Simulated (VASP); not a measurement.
These are r2SCAN meta-GGA, VASP's PBE PAW potentials (set 64) (plane waves; VASP) values and carry that method's errors.

VASP ran on this input.

File POSCAR:
```
TiN
2.9369290
  0.0000000000   0.7071068284   0.7071068284
  0.7071068284   0.0000000000   0.7071068284
  0.7071068284   0.7071068284   0.0000000000
Ti N
1 1
direct
  0.0000000000   0.0000000000   0.0000000000
  0.5000000000   0.5000000000   0.5000000000
```

INCAR:
```
ALGO=Normal
EDIFF=1E-7
ENCUT=520
ISIF=2
ISMEAR=1
LASPH=.True.
LCHARG=.False.
LMAXMIX=4
LMIXTAU=.True.
LREAL=.False.
LWAVE=.False.
METAGGA=R2SCAN
NELM=100
PREC=Accurate
SIGMA=0.1
SYSTEM=TiN
```

File KPOINTS:
```
K-points
0
G
 15 15 15
0 0 0
```

POTCAR, in this order: Ti_sv N (PBE.64 set). Program: vasp_std.

Output of the run:

**OUTCAR**
```
 ion  position               nearest neighbor table
   1  0.000  0.000  0.000-   2 2.08   2 2.08   2 2.08   2 2.08   2 2.08   2 2.08
   2  0.500  0.500  0.500-   1 2.08   1 2.08   1 2.08   1 2.08   1 2.08   1 2.08
  LATTYP: Found a face centered cubic cell.
 ALAT       =     4.1534451010
 Subroutine PRICEL returns:
 Original cell was already a primitive cell.
 Subroutine GETGRP returns: Found 48 space group operations
The static configuration has the point symmetry O_h .
The dynamic configuration has the point symmetry O_h .
 Subroutine INISYM returns: Found 48 space group operations
 Subroutine IBZKPT returns following result:
 Found    120 irreducible k-points:

 Following reciprocal coordinates:
            Coordinates               Weight
  0.000000  0.000000  0.000000      1.000000
  0.066667  0.000000  0.000000      8.000000
  0.133333  0.000000  0.000000      8.000000
  0.200000  0.000000  0.000000      8.000000
  0.266667  0.000000  0.000000      8.000000
  0.333333  0.000000  0.000000      8.000000
  0.400000  0.000000  0.000000      8.000000
  0.466667  0.000000  0.000000      8.000000
  0.066667  0.066667  0.000000      6.000000
...
```

OSZICAR:
```
       N       E                     dE             d eps       ncg     rms          rms(c)
DAV:   1     0.138956992669E+03    0.13896E+03   -0.90172E+03  2884   0.174E+03
DAV:   2    -0.224473623453E+02   -0.16140E+03   -0.15406E+03  3060   0.439E+02
DAV:   3    -0.350722900106E+02   -0.12625E+02   -0.12275E+02  3536   0.120E+02
DAV:   4    -0.357293239304E+02   -0.65703E+00   -0.64616E+00  4012   0.259E+01
DAV:   5    -0.357511783806E+02   -0.21854E-01   -0.21844E-01  3756   0.409E+00    0.211E+01
DAV:   6    -0.252548556887E+02    0.10496E+02   -0.25566E+01  3644   0.883E+01    0.483E+00
DAV:   7    -0.259959335217E+02   -0.74108E+00   -0.24200E+00  3404   0.212E+01    0.499E+00
DAV:   8    -0.259238288415E+02    0.72105E-01   -0.19291E-01  3340   0.536E+00    0.304E+00
DAV:   9    -0.259236042751E+02    0.22457E-03   -0.12773E-01  3372   0.379E+00    0.728E-01
DAV:  10    -0.259357038789E+02   -0.12100E-01   -0.74160E-02  3024   0.298E+00    0.247E-01
DAV:  11    -0.259420662123E+02   -0.63623E-02   -0.28016E-02  3300   0.216E+00    0.153E-01
DAV:  12    -0.259436924389E+02   -0.16262E-02   -0.90909E-03  4000   0.939E-01    0.107E-01
DAV:  13    -0.259436722878E+02    0.20151E-04   -0.17329E-04  3192   0.149E-01    0.900E-02
DAV:  14    -0.259437437355E+02   -0.71448E-04   -0.13625E-04  3048   0.124E-01    0.465E-02
DAV:  15    -0.259437113975E+02    0.32338E-04   -0.69881E-05  4228   0.873E-02    0.169E-02
DAV:  16    -0.259437148275E+02   -0.34300E-05   -0.45939E-06  3256   0.224E-02    0.106E-02
DAV:  17    -0.259437090519E+02    0.57757E-05   -0.11130E-06  2972   0.171E-02    0.382E-03
DAV:  18    -0.259437108414E+02   -0.17895E-05   -0.14192E-06  3124   0.112E-02    0.155E-03
DAV:  19    -0.259437088727E+02    0.19687E-05   -0.13740E-07  1648   0.480E-03    0.871E-04
DAV:  20    -0.259437097207E+02   -0.84803E-06   -0.50715E-08  1452   0.326E-03    0.339E-04
DAV:  21    -0.259437098627E+02   -0.14196E-06   -0.15313E-08  1452   0.166E-03    0.308E-04
DAV:  22    -0.259437099067E+02   -0.44073E-07   -0.23877E-09  1444   0.602E-04
   1 F= -.25943710E+02 E0= -.25943757E+02  d E =0.142391E-03
```

File OUTCAR:
```
------------------------ aborting loop because EDIFF is reached ----------------------------------------
  FORCE on cell =-STRESS in cart. coord.  units (eV):
  Direction    XX          YY          ZZ          XY          YZ          ZX
  --------------------------------------------------------------------------------------
  Total        2.2992004      2.2992004      2.2992004     -0.0000000      0.0000000     -0.0000000
  in kB      205.6468140    205.6468140    205.6468140     -0.0000000      0.0000000     -0.0000000
  external PRESSURE =     205.6468140 kB  Pullay stress =       0.0000000 kB
  volume of cell :       17.91
      direct lattice vectors                 reciprocal lattice vectors
     0.000000000  2.076722550  2.076722550    -0.240763986  0.240763986  0.240763986
     2.076722550  0.000000000  2.076722550     0.240763986 -0.240763986  0.240763986
     2.076722550  2.076722550  0.000000000     0.240763986  0.240763986 -0.240763986
 POSITION                                       TOTAL-FORCE (eV/Angst)
 -----------------------------------------------------------------------------------
      0.00000      0.00000      0.00000         0.000000      0.000000      0.000000
      2.07672      2.07672      2.07672         0.000000      0.000000      0.000000
 -----------------------------------------------------------------------------------
    total drift:                                0.000000     -0.000000     -0.000000
  FREE ENERGIE OF THE ION-ELECTRON SYSTEM (eV)
  ---------------------------------------------------
  free  energy   TOTEN  =       -25.9437099067 eV

  energy  without entropy=      -25.9438522972  energy(sigma->0) =      -25.94375737
```
(Selected blocks of OUTCAR.)

The compound is TiN in the rock salt structure. This cell is one point of a volume scan, at 0.94 of the reference volume. The electron count is odd and the run is not spin-polarised, which forces a metal.
